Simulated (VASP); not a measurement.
Input for VASP

**POSCAR**
```
AuAl2
1
    0.0000000000     3.0600000000     3.0600000000
    3.0600000000     0.0000000000     3.0600000000
    3.0600000000     3.0600000000     0.0000000000
Al Au
2 1
Cartesian
  0.2500000000   0.2500000000   0.2500000000
  0.7500000000   0.7500000000   0.7500000000
  0.0000000000   0.0000000000   0.0000000000
```

**KPOINTS**
```
Automatic mesh
0
Gamma
7 7 7
0 0 0
```

### INCAR
```
SYSTEM = AuAl2
PREC = Accurate
ENCUT = 400
EDIFF = 1E-6
NELM = 100
ALGO = Normal
LREAL = .FALSE.
LASPH = .TRUE.
ISMEAR = 1
SIGMA = 0.1
GGA = PE
LMAXMIX = 6
LWAVE = .FALSE.
LCHARG = .FALSE.
ISIF = 2
```

POTCAR, in this order: Al Au (PBE.64 set). Program: vasp_std.

The resulting files:

### standard output
```
 POSCAR found type information on POSCAR AlAu
 POSCAR found :  2 types and       3 ions
 Reading from existing POTCAR
 Reading from existing POTCAR
 LDA part: xc-table for (Slater+PW92), standard interpolation

 -----------------------------------------------------------------------------
|                                                                             |
|           W    W    AA    RRRRR   N    N  II  N    N   GGGG   !!!           |
|           W    W   A  A   R    R  NN   N  II  NN   N  G    G  !!!           |
|           W    W  A    A  R    R  N N  N  II  N N  N  G       !!!           |
|           W WW W  AAAAAA  RRRRR   N  N N  II  N  N N  G  GGG   !            |
|           WW  WW  A    A  R   R   N   NN  II  N   NN  G    G                |
|           W    W  A    A  R    R  N    N  II  N    N   GGGG   !!!           |
|                                                                             |
|     The distance between some ions is very small. Please check the          |
|     nearest-neighbor list in the OUTCAR file.                               |
|     I HOPE YOU KNOW WHAT YOU ARE DOING!                                     |
|                                                                             |
 -----------------------------------------------------------------------------

 POSCAR, INCAR and KPOINTS ok, starting setup
 WAVECAR not read
 entering main loop
       N       E                     dE             d eps       ncg     rms          rms(c)

 -----------------------------------------------------------------------------
|                                                                             |
|     EEEEEEE  RRRRRR   RRRRRR   OOOOOOO  RRRRRR      ###     ###     ###     |
|     E        R     R  R     R  O     O  R     R     ###     ###     ###     |
|     E        R     R  R     R  O     O  R     R     ###     ###     ###     |
|     EEEEE    RRRRRR   RRRRRR   O     O  RRRRRR       #       #       #      |
|     E        R   R    R   R    O     O  R   R                               |
|     E        R    R   R    R   O     O  R    R      ###     ###     ###     |
|     EEEEEEE  R     R  R     R  OOOOOOO  R     R     ###     ###     ###     |
|                                                                             |
|     EDDAV: Call to ZHEGV failed. Returncode = 16 2 16                       |
|                                                                             |
|       ---->  I REFUSE TO CONTINUE WITH THIS SICK JOB ... BYE!!! <----       |
|                                                                             |
 -----------------------------------------------------------------------------
```

### Question
Read the log: what went wrong, and how is it fixed?

### Answer
The cause: fractional coordinates stand under the word Cartesian. VASP stops with an error: EDDAV: Call to ZHEGV failed. Returncode = 16 2 16 ----> I REFUSE TO CONTINUE WITH THIS SICK JOB ... BYE!!! <---- To mend it, correct POSCAR.
File POSCAR:
```
AuAl2
1
    0.0000000000     3.0600000000     3.0600000000
    3.0600000000     0.0000000000     3.0600000000
    3.0600000000     3.0600000000     0.0000000000
Al Au
2 1
Direct
  0.2500000000   0.2500000000   0.2500000000
  0.7500000000   0.7500000000   0.7500000000
  0.0000000000   0.0000000000   0.0000000000
```
The mended run (PBE GGA, plane waves, VASP's PBE PAW potentials (set 64)) converges, and its OSZICAR ends with
```
   1 F= -.11999405E+02 E0= -.11999323E+02  d E =-.247634E-03
```

The compound is AuAl2 in the fluorite structure. The cell was not relaxed at this level, atoms are displaced from their ideal sites. The electron count is odd and the run is not spin-polarised, which forces a metal.
